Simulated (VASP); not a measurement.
A 71-atom supercell of GaN (wurtzite) holds Ga vacancy in charge state -2. It is relaxed twice, with the total moment held at 1 and at 3 μB. Computed with PBE GGA, VASP's PBE PAW potentials (set 64) (plane waves; VASP 6.6.1). Settings: PREC = Normal, LREAL = Auto, ISYM = 0, NELECT = 287.0, EDIFF = 1E-5, 400 eV cut-off, 1×1×1 Γ-centred mesh, Gaussian smearing of 0.050 eV, potentials Ga N.

The cell is charged, with a uniform compensating background. The supercell is sampled at Γ alone, which is coarse: total energies, pressure and levels can be off, energies of defects by several tenths of an eV.

Task: Which spin state lies lower, and by how much?

Result: The state with 1 μB lies lower, by 0.77 eV. Holding 3 μB puts an electron into the conduction band, spread over the whole cell, so the difference is the cost of such an excitation and not a spin splitting of the vacancy's own levels. In the 1 μB state, the highest filled and lowest empty spin-down levels coincide and are partly filled by the smearing, so a distortion that splits them could lower it further.

The cell is a supercell with a defect, built from GaN (wurtzite).
